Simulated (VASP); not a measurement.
# LuBi (zincblende type) (F-43m) in VASP: notebook

Runs on LuBi (zincblende type). Level: LDA. Tasks: single point.

All numbers are computed with VASP 6.6.1; they aren't measurements. Logs are shortened: lines on timing, memory, paths and dates and some standing lists are left out, and cuts for length are marked.

## (1) The cell of the first run

Symmetry: F-43m, No. 216, cubic system. Conventional cell: a = 5.971 Å, b = 5.971 Å, c = 5.971 Å, α = 90.00°, β = 90.00°, γ = 90.00°. Within 3.4 Å of Lu (site symmetry -43m) lie 4 Bi at 2.59 Å. Bi (site symmetry -43m) has 4 Lu at 2.59 Å within 3.4 Å.

## (2) Single point, LDA (26.61 Å³/atom)

The input, INCAR:

```
  ALGO = Normal
  EDIFF = 1E-6
  ENCUT = 520
  GGA = CA
  ISIF = 2
  ISMEAR = -1
  LASPH = True
  LCHARG = False
  LREAL = False
  LWAVE = False
  NBANDS = 27
  NELM = 60
  PREC = Accurate
  SIGMA = 0.08
```

The input, KPOINTS:

```
k-points
0
Gamma
  12 12 12
```

The input, POSCAR:

```
LuBi
1.0
    0.0000000000      2.9853559740      2.9853559740
    2.9853559740      0.0000000000      2.9853559740
    2.9853559740      2.9853559740      0.0000000000
Lu Bi
1 1
Direct
    0.0000000000      0.0000000000      0.0000000000
    0.2500000000      0.2500000000      0.2500000000
```

Potentials or basis: VASP PAW PBE potentials, release 64 (Lu, Bi_d).

On the command line:

```sh
$ cat potpaw_PBE.64/Lu/POTCAR potpaw_PBE.64/Bi_d/POTCAR > POTCAR
$ mpirun -np 1 vasp_std > vasp.out
```

OUTCAR:

```text
EDIFF = 1E-6
   ENCUT = 520
   GGA = CA
   ISIF = 2
   ISMEAR = -1
   LASPH = True
   LREAL = False
   NELM = 60
   PREC = Accurate

 ion  position               nearest neighbor table
   1  0.000  0.000  0.000-   2 2.59   2 2.59   2 2.59   2 2.59
   2  0.250  0.250  0.250-   1 2.59   1 2.59   1 2.59   1 2.59

  LATTYP: Found a face centered cubic cell.
 ALAT       =     5.9707119480

  Lattice vectors:

 A1 = (   0.0000000000,   2.9853559740,   2.9853559740)
 A2 = (   2.9853559740,   0.0000000000,   2.9853559740)
 A3 = (   2.9853559740,   2.9853559740,   0.0000000000)

Analysis of symmetry for initial positions (statically):
=====================================================================
 Subroutine PRICEL returns:
 Original cell was already a primitive cell.

 Routine SETGRP: Setting up the symmetry group for a
 face centered cubic supercell.

 Subroutine GETGRP returns: Found 24 space group operations
 (whereof 24 operations were pure point group operations)
 out of a pool of 48 trial point group operations.

The static configuration has the point symmetry T_d .

Analysis of symmetry for dynamics (positions and initial velocities):
=====================================================================
 Subroutine PRICEL returns:
 Original cell was already a primitive cell.

 Routine SETGRP: Setting up the symmetry group for a
 face centered cubic supercell.

 Subroutine GETGRP returns: Found 24 space group operations
 (whereof 24 operations were pure point group operations)
 out of a pool of 48 trial point group operations.

The dynamic configuration has the point symmetry T_d .

 Subroutine INISYM returns: Found 24 space group operations
 (whereof 24 operations are pure point group operations),
 and found     1 'primitive' translations

----------------------------------------------------------------------------------------

                                     Primitive cell

  volume of cell :      53.2131

  direct lattice vectors                    reciprocal lattice vectors
     0.000000000  2.985355974  2.985355974    -0.167484214  0.167484214  0.167484214
     2.985355974  0.000000000  2.985355974     0.167484214 -0.167484214  0.167484214
     2.985355974  2.985355974  0.000000000     0.167484214  0.167484214 -0.167484214

[... 76 lines left out ...]
   ICHARG =      2    charge: 1-file 2-atom 10-const
   ISPIN  =      1    spin polarized calculation?
   LNONCOLLINEAR =      F non collinear calculations
   LSORBIT =      F    spin-orbit coupling
   LASPH  =      T    aspherical Exc in radial PAW
   ENCUT  =  520.0 eV  38.22 Ry    6.18 a.u.   7.85  7.85  7.85*2*pi/ulx,y,z
   NELM   =     60;   NELMIN=  2; NELMDL= -5     # of ELM steps
   EDIFF  = 0.1E-05   stopping-criterion for ELM
   LREAL  =      F    real-space projection
   EDIFFG = 0.1E-04   stopping-criterion for IOM
   NSW    =      0    number of steps for IOM
   IBRION =     -1    ionic relax: 0-MD 1-quasi-New 2-CG
   NFREE  =      0    steps in history (QN), initial steepest desc. (CG)
   ISIF   =      2    stress and relaxation
   ISYM   =      2    0-nonsym 1-usesym 2-fastsym
   POTIM  = 0.5000    time-step for ionic-motion
   TEBEG  =    0.0;   TEEND  =   0.0 temperature during run
   PSTRESS=    0.0 pullay stress
   NELECT =      40.0000    total number of electrons
   NUPDOWN=      -1.0000    fix difference up-down
   EMIN   =  10.00;   EMAX   =-10.00  energy-range for DOS
   EFERMI =   0.00;   METHOD = LEGACY
   ISMEAR =    -1;   SIGMA  =   0.08  broadening in eV -4-tet -1-fermi 0-gaus
   EFERMI_NEDOS =   21; number of points for ismear=-14 and -15
   IALGO  =     38    algorithm
   IMIX   =      4    mixing-type and parameters
     AMIX     =   0.40;   BMIX     =  1.00
     AMIX_MAG =   1.60;   BMIX_MAG =  1.00
  volume/ion in A,a.u.               =      26.61       179.55
  Fermi-wavevector in a.u.,A,eV,Ry     =   1.488522  2.812899 30.146414  2.215699
  Thomas-Fermi vector in A             =   2.601546
   LORBIT       =      0    0 simple, 1 ext, 2 COOP (PROOUT), +10 PAW based schemes
   GGA     = CA    functional components
   LHFCALC =     F    Hartree Fock is set to
   AEXX    =    0.0000 exact exchange contribution
   IVDW    =     0    specifies the selected vdW correction
   LEPSILON=     F    determine dielectric tensor
   LRPA    =     F    only Hartree local field effects (RPA)
 non-spin polarized calculation
  energy-cutoff  :      520.00
  volume of cell :       53.21
 maximum number of plane-waves:      1459
   NGX = 15   NGY = 15   NGZ = 15

 number of electron      40.0000002 magnetization

 Free energy of the ion-electron system (eV)
  ---------------------------------------------------
  ext. energy  EPLUGINS =         0.00000000
  ---------------------------------------------------
  free energy    TOTEN  =        -8.21052119 eV

  energy without entropy =       -8.20984453  energy(sigma->0) =       -8.21018286

 E-fermi :   5.0849     XC(G=0): -10.9965

 val. band max:        4.7778511181   @ k =   0.5000   0.5000   0.0000
 cond. band min:       5.3245565002   @ k =   0.5000   0.5000   0.0000
 fundamental gap:      0.5467053821
 Fermi energy:         5.0848707648

 k-point     1 :       0.0000    0.0000    0.0000
  band No.  band energies     occupation
      1     -50.4549      2.00000
      2     -21.6488      2.00000
      3     -21.6488      2.00000
      4     -21.6488      2.00000
      5     -16.7765      2.00000
      6     -16.7765      2.00000
[... 709 lines left out ...]
     26      11.1328      0.00000
     27      15.6664      0.00000

 [... further k-points ...]

------------------------ aborting loop because EDIFF is reached ----------------------------------------

  FORCE on cell =-STRESS in cart. coord.  units (eV):
  Direction    XX          YY          ZZ          XY          YZ          ZX
  --------------------------------------------------------------------------------------
  -------------------------------------------------------------------------------------
  Total       11.4237266     11.4237266     11.4237266      0.0000000      0.0000000      0.0000000
  in kB      343.9537245    343.9537245    343.9537245      0.0000000      0.0000000      0.0000000
  external PRESSURE =     343.9537245 kB  Pullay stress =       0.0000000 kB

 VOLUME and BASIS-vectors are now :
 -----------------------------------------------------------------------------
  energy-cutoff  :      520.00
  volume of cell :       53.21
      direct lattice vectors                 reciprocal lattice vectors
     0.000000000  2.985355974  2.985355974    -0.167484214  0.167484214  0.167484214
     2.985355974  0.000000000  2.985355974     0.167484214 -0.167484214  0.167484214
     2.985355974  2.985355974  0.000000000     0.167484214  0.167484214 -0.167484214

 POSITION                                       TOTAL-FORCE (eV/Angst)
 -----------------------------------------------------------------------------------
      0.00000      0.00000      0.00000        -0.000000     -0.000000     -0.000000
      1.49268      1.49268      1.49268         0.000000      0.000000      0.000000
 -----------------------------------------------------------------------------------
    total drift:                                0.000002      0.000002      0.000002

  FREE ENERGIE OF THE ION-ELECTRON SYSTEM (eV)
  ---------------------------------------------------
  free  energy   TOTEN  =        -8.2105211915 eV

  energy  without entropy=       -8.2098445313  energy(sigma->0) =       -8.21018286
```

It took 67 s on 1 thread of AMD EPYC 7R13 (Zen 3), shared host; peak memory 0.21 GiB.

What came out:

| Quantity | Value |
| --- | --- |
| Free energy | -8.2105 eV |
| Pressure | 34.4 GPa |
| Band gap on the k mesh | 0.55 eV |

Caveat: the cell stands under pressure; the PAW data sets were made with another functional, which shifts forces and pressure a little; spin-orbit coupling is left out, which moves the levels of the heavy elements. A k mesh can miss the band edges.

## (3) Single point, LDA (29.74 Å³/atom)

This run uses another cell than the first one, of 29.74 Å³/atom.

The input, INCAR:

```
  ALGO = Normal
  EDIFF = 1E-6
  ENCUT = 520
  GGA = CA
  ISIF = 2
  ISMEAR = -1
  LASPH = True
  LCHARG = True
  LELF = True
  LREAL = False
  LVHAR = True
  LWAVE = False
  NBANDS = 27
  NELM = 100
  PREC = Accurate
  SIGMA = 0.08
```

KPOINTS is that of step 2.

The input, POSCAR:

```
LuBi
1.0
    0.0000000000      3.0981160648      3.0981160648
    3.0981160648      0.0000000000      3.0981160648
    3.0981160648      3.0981160648      0.0000000000
Lu Bi
1 1
Direct
    0.0000000000      0.0000000000      0.0000000000
    0.2500000000      0.2500000000      0.2500000000
```

Potentials or basis: VASP PAW PBE potentials, release 64 (Lu, Bi_d).

On the command line:

```sh
$ cat potpaw_PBE.64/Lu/POTCAR potpaw_PBE.64/Bi_d/POTCAR > POTCAR
$ mpirun -np 1 vasp_std > vasp.out
```

Wall time 1.7 min (1 thread of AMD EPYC 7R13 (Zen 3), shared host); peak memory 0.23 GiB.

The run converged. Its results:

| Property | Result |
| --- | --- |
| Free energy | -9.2521 eV |
| Pressure | 19.8 GPa |
| Band gap on the k mesh | 0.85 eV |

Levels at points of the mesh, in eV from the valence-band top:
```tsv
k point	band 16	band 17	band 18	band 19	band 20	band 21	band 22	band 23	band 24	band 25
(0.00, 0.00, 0.00)	-4.33	-4.33	-1.00	-1.00	-1.00	2.90	3.15	3.15	7.76	7.76
(0.50, 0.00, 0.00)	-4.33	-4.33	-2.99	-0.65	-0.65	2.98	3.48	3.48	5.00	5.41
(0.50, 0.50, 0.00)	-4.33	-4.32	-3.29	0.00	0.00	0.85	2.79	3.64	4.11	4.11
```

Caveat: the cell stands under pressure; the PAW data sets were made with another functional, which shifts forces and pressure a little; spin-orbit coupling is left out, which moves the levels of the heavy elements.
